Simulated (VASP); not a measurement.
A cell of CuAu (L1_0) near equilibrium:

```
AuCu
1.0
    2.83792     0.00000     0.00000
    0.00000     2.83792     0.00000
    0.00000     0.00000     3.72073
Cu Au
1 1
Direct
  0.00000   0.00000   0.00000
  0.50000   0.50000   0.50000
```

Method: PBE GGA, VASP's PBE PAW potentials (set 64) (plane waves; VASP).

```tsv
run	ΔE (meV/atom)	σxx	σyy	σzz	largest shear component, with its sign (GPa)	largest force (eV/Å)
as it is	0.0	0.94	0.94	-1.18	0.00	0.000
after one change	34.1	2.90	2.90	0.25	0.00	0.916
```
Stress is in GPa, positive when the cell is compressed.

Question: What was changed between the two runs?
(A) atom 2 (Au) moved by -0.200 Å along x
(B) atom 1 (Cu) moved by -0.150 Å along z
(C) atom 2 (Au) moved by -0.075 Å along z
(D) uniaxial strain of -1.0 % along y

Answer: B, atom 1 (Cu) moved by -0.150 Å along z

The compound is CuAu in the L1_0 structure.
